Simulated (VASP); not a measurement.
A convergence study with VASP on Li2O (space group no. 225 when undisturbed): a few settings are varied, all else stays as given below, so the limit is that of these other settings. One atom is moved off its site, so that forces are finite.

```xyz
3
Lattice="0.0000 2.2984 2.2984 2.2984 0.0000 2.2984 2.2984 2.2984 0.0000" Properties=species:S:1:pos:R:3 pbc="T T T"
Li     1.1492     1.1492     1.1492
Li     3.4477     3.4477     3.4477
O      0.0000     0.0000     0.0500
```

The numbers are results of LDA (Ceperley-Alder, Perdew-Zunger), VASP's LDA PAW potentials (set 64) (plane waves; VASP), not measurements. The last row used: 400 eV cut-off, 9×9×9 Γ-centred mesh, Fermi-Dirac smearing of 0.020 eV, potentials Li_sv O.

Gaps are read on the run's mesh, which can miss a band edge. The cut-off is low for Li_sv, so the pressures include a sizeable negative Pulay stress, which a tighter EDIFF doesn't remove.

| setting | E (eV/atom) | pressure (GPa) | largest force (eV/Å) | gap on the mesh (eV) | irreducible k-points |
|---|---|---|---|---|---|
| EDIFF = 1E-01 | -5.2681 | -18.79 | 0.277 | 4.997 | 75 |
| EDIFF = 1E-02 | -5.2580 | -14.08 | 0.288 | 4.880 | 75 |
| EDIFF = 1E-03 | -5.2580 | -14.03 | 0.289 | 4.880 | 75 |
| EDIFF = 1E-04 | -5.2581 | -14.10 | 0.288 | 4.894 | 75 |
| EDIFF = 1E-05 | -5.2581 | -14.10 | 0.288 | 4.894 | 75 |
| EDIFF = 1E-06 | -5.2581 | -14.09 | 0.288 | 4.894 | 75 |
| EDIFF = 1E-07 | -5.2581 | -14.08 | 0.288 | 4.894 | 75 |
| EDIFF = 1E-08 | -5.2581 | -14.07 | 0.288 | 4.894 | 75 |
| EDIFF = 1E-10 | -5.2581 | -14.07 | 0.288 | 4.894 | 75 |
| EDIFF = 1E-12 | -5.2581 | -14.07 | 0.288 | 4.894 | 75 |

At EDIFF = 1E-01 the run stops before self-consistency, so the values in that row are not converged results.

Left out are rungs that failed or repeat a setting and relaxations that didn't move; long series are thinned to 24 rows.

The structure is a typed Li2O crystal (space group no. 225). The cell was not relaxed at this level, it is distorted from the ideal structure.
